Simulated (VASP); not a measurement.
Data:

```xyz
2
Lattice="1.2774 0.7375 2.0862 -1.2774 0.7375 2.0862 0.0000 -1.4750 2.0862" Properties=species:S:1:pos:R:3 pbc="T T T"
B      0.0000     0.0000     5.4762
N      0.0000     0.0000     0.7823
```

Calculation: r2SCAN meta-GGA, VASP's PBE PAW potentials (set 64) (plane waves; VASP). Settings: 520 eV cut-off, 16×16×16 Γ-centred mesh, Gaussian smearing of 0.010 eV, potentials B N.

The job: BN (relaxed from the alpha-GeTe structure, space group F-43m), 2 atoms, r2SCAN, optics run with many empty bands, 520 eV, 16×16×16 Γ-centred mesh. The relaxed cell is very slightly off cubic, so VASP finds only 6 symmetry operations and keeps more k-points than full cubic symmetry would need. Roughly how much core time does it take on a busy server core?

About 10 core-minutes (one run on a shared machine, a rough figure). It had 417 irreducible k-points, 24 bands, up to 332 plane waves and 17 electronic steps.

The structure was generated: BN was put into the alpha-GeTe type (R3m), which need not be its known phase. It was relaxed first, which changed the volume by +7 %. Within a small tolerance the relaxed cell has space group F-43m, the zinc-blende structure of cubic BN.
